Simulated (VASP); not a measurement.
Calculation: vdW-DF-cx, VASP's PBE PAW potentials (set 64) (plane waves; VASP 6.6.1).

Input for VASP

KPOINTS:
```
k-points along high-symmetry lines
10
Line-mode
Reciprocal
  0.000000   0.000000   0.000000 ! GAMMA
  0.500000  -0.000000   0.000000 ! M

  0.500000  -0.000000   0.000000 ! M
  0.333333   0.333333   0.000000 ! K

  0.333333   0.333333   0.000000 ! K
  0.000000   0.000000   0.000000 ! GAMMA

  0.000000   0.000000   0.000000 ! GAMMA
  0.000000   0.000000   0.500000 ! A

  0.000000   0.000000   0.500000 ! A
  0.500000  -0.000000   0.500000 ! L

  0.500000  -0.000000   0.500000 ! L
  0.333333   0.333333   0.500000 ! H

  0.333333   0.333333   0.500000 ! H
  0.000000   0.000000   0.500000 ! A

  0.500000  -0.000000   0.500000 ! L
  0.500000  -0.000000   0.000000 ! M

  0.333333   0.333333   0.500000 ! H
  0.333333   0.333333   0.000000 ! K
```

INCAR:
```
SYSTEM = PtS2
PREC = Accurate
ENCUT = 520
EDIFF = 1E-7
NELM = 100
ALGO = Normal
LREAL = .FALSE.
LASPH = .TRUE.
ISMEAR = 0
SIGMA = 0.05
GGA = CX
LUSE_VDW = .TRUE.
AGGAC = 0.0
LMAXMIX = 6
LWAVE = .FALSE.
LCHARG = .FALSE.
LORBIT = 11
ICHARG = 11
```

File POSCAR:
```
PtS2
1
    1.7903055877    -3.1009003117    -0.0000000000
    1.7903055877     3.1009003117     0.0000000000
   -0.0000000000     0.0000000000     4.7140697353
Pt S
1 2
Direct
  0.0000000000   0.0000000000   0.0000000000
  0.3333330000   0.6666670000   0.2570010423
  0.6666670000   0.3333330000   0.7429989577
```

POTCAR, in this order: Pt S (PBE.64 set). Program: vasp_std. Read from the step before: CHGCAR.

Output of the run:

### OSZICAR
```
       N       E                     dE             d eps       ncg     rms          rms(c)
DAV:   1     0.121356713355E+03    0.12136E+03   -0.10718E+04  2708   0.132E+03
DAV:   2    -0.571667724097E+01   -0.12707E+03   -0.12434E+03  3456   0.253E+02
DAV:   3    -0.103557176458E+02   -0.46390E+01   -0.45975E+01  3400   0.505E+01
DAV:   4    -0.104076309405E+02   -0.51913E-01   -0.51896E-01  3526   0.584E+00
DAV:   5    -0.104085254662E+02   -0.89453E-03   -0.89450E-03  3470   0.738E-01
DAV:   6    -0.104085510015E+02   -0.25535E-04   -0.25536E-04  3636   0.120E-01
DAV:   7    -0.104085518299E+02   -0.82836E-06   -0.82848E-06  3540   0.199E-02
DAV:   8    -0.104085518623E+02   -0.32455E-07   -0.32643E-07  3598   0.371E-03
   1 F= -.10408552E+02 E0= -.10408066E+02  d E =-.971477E-03
```

OUTCAR:
```
 val. band max:        7.7785719892   @ k =   0.1481   0.1481   0.5000

 cond. band min:       7.9084321329   @ k =   0.3519   0.2963   0.0000



 k-point     1 :       0.0000    0.0000    0.0000
  band No.  band energies     occupation
      1      -8.1189      2.00000
      2      -4.7635      2.00000
      3       0.1584      2.00000
      4       0.7176      2.00000
      5       0.7176      2.00000
      6       3.5266      2.00000
      7       3.5266      2.00000
      8       5.2573      2.00000
      9       6.1827      2.00000
     10       6.1827      2.00000
     11       7.7562      1.60922
     12       8.9530      0.00000
     13       8.9530      0.00000
     14      11.3896      0.00000
     15      12.6713      0.00000

 k-point     2 :       0.0556    0.0000    0.0000
  band No.  band energies     occupation
      1      -8.0800      2.00000
      2      -4.7908      2.00000
      3       0.2019      2.00000
      4       0.7434      2.00000
      5       0.7583      2.00000
      6       3.4715      2.00000
      7       3.4947      2.00000
      8       5.1547      2.00000
      9       6.1211      2.00000
     10       6.1695      2.00000
     11       7.6471      1.99992
     12       8.9279      0.00000
     13       8.9588      0.00000
     14      11.6347      0.00000
     15      12.8353      0.00000

 k-point     3 :       0.1111    0.0000    0.0000
  band No.  band energies     occupation
      1      -7.9648      2.00000
      2      -4.8682      2.00000
      3       0.3294      2.00000
      4       0.8183      2.00000
      5       0.8770      2.00000
      6       3.2930      2.00000
      7       3.4114      2.00000
      8       4.8703      2.00000
      9       5.9897      2.00000
     10       6.1133      2.00000
     11       7.3438      2.00000
     12       8.9353      0.00000
     13       8.9929      0.00000
     14      12.1941      0.00000
     15      13.2552      0.00000

...
```

The density is held fixed in this step, so its total energy and stress have no physical meaning. Unless said otherwise, spin-orbit coupling is left out, though it shifts the bands of the heavy elements here.

The compound is PtS2 in the 1T layered structure. It was relaxed first.

The two band-edge lines in OUTCAR mislead here, since smearing partly fills the bottom of the conduction band and VASP counts that state as valence. The 22 electrons fill 11 bands. Along this path band 11 peaks at 7.756 eV at GAMMA, and band 12 has its minimum at 7.779 eV between H and A, so the gap is indirect and only about 0.02 eV.
